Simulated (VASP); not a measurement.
Input:

```
Sb
1.0
    3.33000     0.00000     0.00000
   -1.66500     2.88387     0.00000
    0.00000     0.00000     5.23000
Sb
2
Direct
  0.33333   0.66667   0.25000
  0.66667   0.33333   0.75000
```

Calculation: PBEsol GGA, VASP's PBE PAW potentials (set 64) (plane waves; VASP). Run with 400 eV cut-off, 11×11×7 Γ-centred mesh, first-order Methfessel-Paxton smearing of 0.10 eV, potentials Sb.

Energy and stress use the plane-wave basis of the starting cell.

Problem. The ions, cell shape and volume are relaxed. Give the cell that the relaxation ends in.

Solution. 
```
Sb
1.0
    3.36842     0.00000     0.00000
   -1.68421     2.91714     0.00000
    0.00000     0.00000     5.30288
Sb
2
Direct
  0.33333   0.66667   0.25000
  0.66667   0.33333   0.75000
```
Space group P6_3/mmc (194), at a tolerance of 0.03 Å.

Problem. How do energy and volume change from the first to the last step?

Solution. The energy (σ→0) changes by -7.6 meV/atom and the volume by +3.7 %, in 3 ionic steps.

| step | E(σ→0) (eV) | max force (eV/Å) | pressure (GPa) | volume (Å³) |
|---|---|---|---|---|
| 1 | -8.6512 | 0.000 | 2.74 | 50.23 |
| 2 | -8.6596 | 0.000 | -1.59 | 53.42 |
| 3 | -8.6663 | 0.000 | 0.00 | 52.11 |

The structure comes from a measured Sb entry (P6_3/mmc) of the Crystallography Open Database, whose conditions weren't checked. It is a hexagonal close-packed form, not antimony's ordinary rhombohedral (A7) one. This run relaxes it at zero pressure. Symmetry was kept, so distortions that lower it aren't found.
